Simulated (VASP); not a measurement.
Method: PBE GGA with spin-orbit coupling, VASP's PBE PAW potentials (set 64) (plane waves; VASP).

The input files of a VASP run:

**KPOINTS**
```
Automatic mesh
0
Gamma
10 10 10
0 0 0
```

**POSCAR**
```
MnNi3
3.563580
  0.9999998604   0.0000000000   0.0000000000
  0.0000000000   0.9999998604   0.0000000000
  0.0000000000   0.0000000000   0.9999998604
Mn Ni
1 3
Direct
  0.0000000000   0.0000000000   0.0000000000
  0.0000000000   0.5000000000   0.5000000000
  0.5000000000   0.0000000000   0.5000000000
  0.5000000000   0.5000000000   0.0000000000
```

**INCAR**
```
LMAXMIX  =  4
LWAVE  =  .FALSE.
LORBIT  =  11
GGA_COMPAT  =  .FALSE.
GGA  =  PE   # PBE
SAXIS  =  0 0 1
LREAL  =  .FALSE.   # projection in real space or not
ISMEAR  =  -5
LSORBIT  =  .TRUE.
ISYM  =  2
LORBMOM  =  .TRUE.
ICHARG  =  11   # fixed density
LASPH  =  .TRUE.
EDIFF  =  1E-7   # SCF stop (eV)
NELM  =  100
ENCUT  =  400   # plane-wave cut-off (eV)
LCHARG  =  .FALSE.
ALGO  =  Normal
NBANDS  =  56
PREC  =  Accurate
SYSTEM  =  MnNi3
```

POTCAR, in this order: Mn_pv Ni (PBE.64 set). Program: vasp_ncl. Read from the step before: CHGCAR. The INCAR's line for the spin-polarised start is left out here.

The run wrote:

File OSZICAR:
```
       N       E                     dE             d eps       ncg     rms          rms(c)
DAV:   1     0.341591704385E+03    0.34159E+03   -0.17871E+04 20360   0.187E+03
DAV:   2     0.433237277848E+01   -0.33726E+03   -0.32416E+03 18144   0.440E+02
DAV:   3    -0.251862320595E+02   -0.29519E+02   -0.27547E+02 19016   0.154E+02
DAV:   4    -0.258641106302E+02   -0.67788E+00   -0.67579E+00 20120   0.260E+01
DAV:   5    -0.258885515817E+02   -0.24441E-01   -0.24437E-01 27064   0.377E+00
DAV:   6    -0.258888047684E+02   -0.25319E-03   -0.25315E-03 22008   0.404E-01
DAV:   7    -0.258888131301E+02   -0.83617E-05   -0.83655E-05 27416   0.725E-02
DAV:   8    -0.258888133212E+02   -0.19113E-06   -0.19085E-06 21864   0.100E-02
DAV:   9    -0.258888133280E+02   -0.67939E-08   -0.71529E-08 14080   0.203E-03
   1 F= -.25888813E+02 E0= -.25888813E+02  d E =0.000000E+00  mag=     0.0000     0.0000     4.7954
```

OUTCAR:
```



 magnetization (x)

# of ion       s       p       d       tot
------------------------------------------
    1        0.000   0.000  -0.000  -0.000
    2        0.000   0.000   0.000   0.000
    3        0.000   0.000   0.000   0.000
    4        0.000  -0.000   0.000  -0.000
--------------------------------------------------
tot          0.000  -0.000  -0.000  -0.000

 magnetization (y)

# of ion       s       p       d       tot
------------------------------------------
    1        0.000   0.000   0.000   0.000
    2        0.000   0.000   0.000   0.000
    3        0.000   0.000   0.000   0.000
    4        0.000  -0.000   0.000   0.000
--------------------------------------------------
tot          0.000  -0.000   0.000   0.000

 magnetization (z)

# of ion       s       p       d       tot
------------------------------------------
    1        0.016   0.017   3.222   3.255
    2       -0.022  -0.035   0.578   0.522
    3       -0.022  -0.035   0.578   0.522
    4       -0.022  -0.035   0.578   0.522
--------------------------------------------------
tot         -0.049  -0.086   4.956   4.821

 orbital moment (x)

 # of ion     p       d       tot
 ----------------------------------------
  1         0.000  -0.000  -0.000
  2         0.000  -0.000  -0.000
  3         0.000  -0.000  -0.000
  4         0.000   0.000   0.000

 orbital moment (y)

 # of ion     p       d       tot
 ----------------------------------------
  1        -0.000  -0.000  -0.000
  2         0.000   0.000   0.000
  3         0.000   0.000   0.000
  4        -0.000   0.000   0.000

 orbital moment (z)

 # of ion     p       d       tot
 ----------------------------------------
  1        -0.001   0.011   0.010
  2         0.000   0.026   0.027
  3         0.000   0.026   0.027
  4         0.000   0.023   0.023

 Ion:    1  E_soc:     -0.0271752

 Ion:    2  E_soc:     -0.0178288

 Ion:    3  E_soc:     -0.0178288

 Ion:    4  E_soc:     -0.0180184
```
(Selected blocks of OUTCAR.)

The density is held fixed in this step, so its total energy isn't self-consistent and its stress isn't reliable. Energy differences between spin axes at the same fixed density can still estimate the magnetic anisotropy (force theorem). Moments are given in the frame of SAXIS. The run has a spin-polarised start.

The structure comes from a computed database's MnNi3 entry (Pm-3m); how it stands against other phases isn't given here. It was relaxed first.
